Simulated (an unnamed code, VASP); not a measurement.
# Si7C: VASP beside the unnamed code, part 2 of 3

One calculation is typed for both programs; each brings its own data sets. How far apart do they land? The cell is generated by rule, not measured, and may not be a known phase. The cell is taken from a series of runs on this material, whose earlier steps may have relaxed, scaled, displaced or heated it; both programs get it as it stands.

VASP 6.6.1 and the unnamed code.

So far: Starting point; the unnamed code: zone-centre phonons, LDA.

**3. VASP: zone-centre phonons, LDA**

Level of this step: LDA; plane waves and PAW (C, Si); invented cell (VASP).

The same cell, functional (in two slightly different forms), mesh and smearing now go to VASP, with its own data sets.

Lines of VASP's logs that name or quote its potential files are left out.

Input file INCAR:

```
SYSTEM = Si7C
PREC = Accurate
ENCUT = 600
EDIFF = 1E-08
NELM = 120
ISMEAR = 0
SIGMA = 0.02
LREAL = .FALSE.
ALGO = Normal
GGA = PW92
NBANDS = 24
LORBIT = 11
LWAVE = .FALSE.
LCHARG = .FALSE.
ISIF = 2
IBRION = 8
LASPH = .TRUE.
GGA_COMPAT = .FALSE.
KPAR = 2
```

Input file POSCAR:

```
Si7C
1.0
    5.1278877848      0.0000000000      0.0000000000
    0.0000000000      5.1278877848      0.0000000000
    0.0000000000      0.0000000000      5.1278877848
C Si
1 7
Direct
    0.0000000000      0.0000000000      0.0000000000
    0.5000000000      0.5000000000      0.0000000000
    0.5000000000      0.0000000000      0.5000000000
    0.0000000000      0.5000000000      0.5000000000
    0.2237393023      0.2237393023      0.2237393023
    0.7762606977      0.7762606977      0.2237393023
    0.7762606977      0.2237393023      0.7762606977
    0.2237393023      0.7762606977      0.7762606977
```

Input file KPOINTS:

```
Automatic mesh
0
Gamma
6 6 6
0 0 0
```

PAW data sets: C and Si (LDA family, release 64).

The run is started by

```sh
$ mpirun -np 2 vasp_std
```

The log of the run:

```text
[banner, memory and clock lines left out]
running    2 mpi-ranks, on    1 nodes
 distrk:  each k-point on    1 cores,    2 groups
 distr:  one band on    1 cores,    1 groups

 POSCAR found type information on POSCAR C Si
 POSCAR found :  2 types and       8 ions
|                                                                             |
|               ----> ADVICE to this user running VASP <----                  |
|                                                                             |
|     You enforced a specific xc type in the INCAR file but a different       |
|     [... a line on the potential file left out ...]
|     I HOPE YOU KNOW WHAT YOU ARE DOING!                                     |
|                                                                             |

 LDA part: xc-table for (Slater(with rela. corr.)+PW92), standard interpolation
 POSCAR, INCAR and KPOINTS ok, starting setup
 FFT: planning ... GRIDC
 FFT: planning ... GRID_SOFT
 FFT: planning ... GRID
 WAVECAR not read
 entering main loop
       N       E                     dE             d eps       ncg     rms          rms(c)
DAV:   1     0.742801800292E+02    0.74280E+02   -0.13756E+04   960   0.126E+03
DAV:   2    -0.458727168366E+02   -0.12015E+03   -0.11167E+03  1288   0.169E+02
DAV:   3    -0.526091882285E+02   -0.67365E+01   -0.66173E+01  1224   0.388E+01
DAV:   4    -0.527613365554E+02   -0.15215E+00   -0.15191E+00  1216   0.703E+00
DAV:   5    -0.527651251959E+02   -0.37886E-02   -0.37879E-02  1232   0.105E+00    0.118E+01
DAV:   6    -0.507793346503E+02    0.19858E+01   -0.42258E+00  1240   0.108E+01    0.678E+00
DAV:   7    -0.505475797188E+02    0.23175E+00   -0.14243E+00  1096   0.604E+00    0.303E+00
DAV:   8    -0.504844188980E+02    0.63161E-01   -0.22931E-01  1312   0.245E+00    0.672E-01
DAV:   9    -0.504791275553E+02    0.52913E-02   -0.40620E-02  1232   0.124E+00    0.238E-01
DAV:  10    -0.504797358892E+02   -0.60833E-03   -0.80788E-03  1192   0.407E-01    0.104E-01
DAV:  11    -0.504796808044E+02    0.55085E-04   -0.58148E-04  1352   0.139E-01    0.363E-02
DAV:  12    -0.504796717220E+02    0.90824E-05   -0.14149E-04  1200   0.707E-02    0.135E-02
DAV:  13    -0.504796739527E+02   -0.22307E-05   -0.24211E-05  1192   0.232E-02    0.684E-03
DAV:  14    -0.504796732900E+02    0.66271E-06   -0.35278E-06  1184   0.984E-03    0.332E-03
DAV:  15    -0.504796733003E+02   -0.10354E-07   -0.66184E-07  1168   0.438E-03    0.148E-03
DAV:  16    -0.504796733053E+02   -0.50163E-08   -0.58044E-08  1248   0.127E-03
   1 F= -.50479673E+02 E0= -.50479602E+02  d E =-.142835E-03
 Linear response reoptimize wavefunctions to high precision
DAV:   1    -0.504796732935E+02    0.11834E-07   -0.21849E-08  1312   0.843E-04
DAV:   2    -0.504796732941E+02   -0.64711E-09   -0.56148E-09   936   0.368E-04
DAV:   3    -0.504796732942E+02   -0.68212E-11   -0.14373E-10   704   0.730E-05
 Linear response DOF=           4
 Linear response progress:
  Degree of freedom:   1/  4
       N       E                     dE             d eps       ncg     rms          rms(c)
RMM:   1    -0.126385661708E+00   -0.12639E+00    0.12442E-01  5162   0.182E+00
RMM:   2    -0.121877836648E+00    0.45078E-02   -0.53873E-03  3910   0.374E-01    0.166E-01
RMM:   3    -0.121988184877E+00   -0.11035E-03   -0.12455E-03  4167   0.139E-01    0.872E-02
RMM:   4    -0.122576155552E+00   -0.58797E-03   -0.56023E-04  4172   0.892E-02    0.240E-02
RMM:   5    -0.122605745651E+00   -0.29590E-04   -0.15357E-05  4332   0.207E-02    0.587E-03
RMM:   6    -0.122625603072E+00   -0.19857E-04   -0.16977E-06  4479   0.488E-03    0.136E-03
RMM:   7    -0.122608049353E+00    0.17554E-04   -0.22865E-07  4401   0.212E-03    0.489E-04
RMM:   8    -0.122609352023E+00   -0.13027E-05   -0.15781E-07  4607   0.433E-04    0.119E-04
RMM:   9    -0.122610173796E+00   -0.82177E-06   -0.14979E-07  4667   0.172E-04    0.308E-05
RMM:  10    -0.122610050667E+00    0.12313E-06   -0.29116E-07  4630   0.792E-05    0.690E-06
RMM:  11    -0.122610075113E+00   -0.24446E-07   -0.13098E-07  4876   0.475E-05    0.342E-06
RMM:  12    -0.122610084553E+00   -0.94405E-08   -0.13722E-07  4611   0.418E-05    0.545E-07
RMM:  13    -0.122610084863E+00   -0.30927E-09   -0.88132E-08  3753   0.398E-05    0.264E-07
 first order change of Fermi-energy  -0.91989E-04
 force on displaced ion       1 direction 1 : -12.654  -0.000  -0.000
 Linear response progress:
  Degree of freedom:   2/  4
       N       E                     dE             d eps       ncg     rms          rms(c)
RMM:   1    -0.287512116554E-01   -0.28751E-01    0.47677E-03 10332   0.824E-01
RMM:   2    -0.230853882140E-01    0.56658E-02   -0.20444E-03  6136   0.224E-01    0.132E-01
RMM:   3    -0.229917163907E-01    0.93672E-04   -0.68547E-04  6364   0.802E-02    0.676E-02
RMM:   4    -0.231503843355E-01   -0.15867E-03   -0.23249E-04  6618   0.447E-02    0.217E-02
RMM:   5    -0.231545491784E-01   -0.41648E-05   -0.14386E-05  6698   0.152E-02    0.452E-03
RMM:   6    -0.231748639322E-01   -0.20315E-04   -0.44620E-06  6764   0.469E-03    0.201E-03
RMM:   7    -0.231663416193E-01    0.85223E-05   -0.68611E-07  6982   0.187E-03    0.594E-04
RMM:   8    -0.231678867992E-01   -0.15452E-05   -0.80347E-08  7082   0.391E-04    0.207E-04
RMM:   9    -0.231690711927E-01   -0.11844E-05   -0.35248E-08  7062   0.267E-04    0.349E-05
RMM:  10    -0.231689869355E-01    0.84257E-07    0.23453E-07  7281   0.835E-05    0.124E-05
RMM:  11    -0.231689903571E-01   -0.34215E-08    0.59729E-08  7238   0.321E-05    0.651E-06
 first order change of Fermi-energy   0.31914E-04
 force on displaced ion       2 direction 1 : -14.331   0.000   0.000
 Linear response progress:
  Degree of freedom:   3/  4
       N       E                     dE             d eps       ncg     rms          rms(c)
RMM:   1    -0.261622299148E-01   -0.26162E-01    0.18822E-03  6389   0.765E-01
RMM:   2    -0.217664338734E-01    0.43958E-02   -0.18498E-03  4043   0.209E-01    0.987E-02
RMM:   3    -0.217870510700E-01   -0.20617E-04   -0.24980E-04  4246   0.547E-02    0.544E-02
RMM:   4    -0.219128221231E-01   -0.12577E-03   -0.12239E-04  4290   0.344E-02    0.135E-02
RMM:   5    -0.219053393396E-01    0.74828E-05   -0.52550E-06  4421   0.988E-03    0.306E-03
RMM:   6    -0.219092891368E-01   -0.39498E-05   -0.21676E-07  4436   0.219E-03    0.135E-03
RMM:   7    -0.219063696406E-01    0.29195E-05    0.23155E-07  4553   0.836E-04    0.427E-04
RMM:   8    -0.219074456962E-01   -0.10761E-05    0.20130E-07  4571   0.251E-04    0.678E-05
RMM:   9    -0.219075437322E-01   -0.98036E-07    0.20235E-07  4711   0.730E-05    0.229E-05
RMM:  10    -0.219075206357E-01    0.23096E-07    0.31611E-07  4665   0.368E-05    0.503E-06
RMM:  11    -0.219075359794E-01   -0.15344E-07    0.29458E-07  4731   0.210E-05    0.248E-06
RMM:  12    -0.219075300300E-01    0.59493E-08    0.27070E-07  4393   0.171E-05    0.331E-07
RMM:  13    -0.219075308406E-01   -0.81054E-09    0.28105E-07  3201   0.153E-05    0.182E-07
RMM:  14    -0.219075311653E-01   -0.32473E-09    0.27929E-07  2577   0.151E-05    0.322E-08
 first order change of Fermi-energy  -0.93097E-04
 force on displaced ion       2 direction 3 :   0.000   0.000 -12.003
 Linear response progress:
  Degree of freedom:   4/  4
       N       E                     dE             d eps       ncg     rms          rms(c)
RMM:   1    -0.274417400539E-01   -0.27442E-01    0.92594E-03  9127   0.883E-01
RMM:   2    -0.220120441034E-01    0.54297E-02   -0.22443E-03  5234   0.257E-01    0.120E-01
RMM:   3    -0.219513061991E-01    0.60738E-04   -0.38490E-04  5588   0.743E-02    0.649E-02
RMM:   4    -0.220240532986E-01   -0.72747E-04   -0.93363E-05  5757   0.366E-02    0.225E-02
RMM:   5    -0.220482715538E-01   -0.24218E-04   -0.23261E-06  5842   0.103E-02    0.684E-03
RMM:   6    -0.220455191077E-01    0.27524E-05   -0.28056E-06  5838   0.357E-03    0.150E-03
RMM:   7    -0.220447719112E-01    0.74720E-06    0.24793E-07  5992   0.935E-04    0.519E-04
RMM:   8    -0.220452908273E-01   -0.51892E-06   -0.24978E-07  5999   0.342E-04    0.871E-05
RMM:   9    -0.220450422981E-01    0.24853E-06    0.11601E-07  6143   0.135E-04    0.267E-05
RMM:  10    -0.220451247022E-01   -0.82404E-07   -0.40251E-08  6324   0.544E-05    0.127E-05
RMM:  11    -0.220451312309E-01   -0.65287E-08   -0.90879E-08  6170   0.330E-05    0.397E-06
 first order change of Fermi-energy  -0.26803E+00
 force on displaced ion       5 direction 1 : -14.206   0.263   0.263
 Linear response finished
```

(Continued in part 3 of 3.)

[Lines on the potential files, build, host, timing and source positions are cut from VASP's logs without a mark.]

[Logs are printed without paths, hosts, clocks, repeated set-up lines and the standing remarks that a program may print on its own settings, such as how far it seeks lower states.]

[Hosts, paths, dates, database ids (printed as entryN), source tags and the programs' standing remarks are cut or masked in the printed files.]

[VASP runs that did not converge can be left out without a line of their own.]
